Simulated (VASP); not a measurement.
A 63-atom supercell of SiC (zinc blende) holds B on the C site with a neighbouring Si vacancy in charge state +0. It is relaxed twice, with the total moment held at 1 and at 3 μB. All values below come from PBE GGA, VASP's PBE PAW potentials (set 64) (plane waves; VASP). Settings: PREC = Normal, LREAL = Auto, ISYM = 0, EDIFF = 1E-5, 400 eV cut-off, 1×1×1 Γ-centred mesh, Gaussian smearing of 0.050 eV, potentials Si C B.

The supercell is sampled at Γ alone, which is coarse: total energies, pressure and levels can be off, energies of defects by several tenths of an eV.

Problem. Which spin state lies lower, and by how much?

Solution. The state with 1 μB lies lower, by 0.60 eV.

The cell is a supercell with a defect, built from SiC (zinc blende).
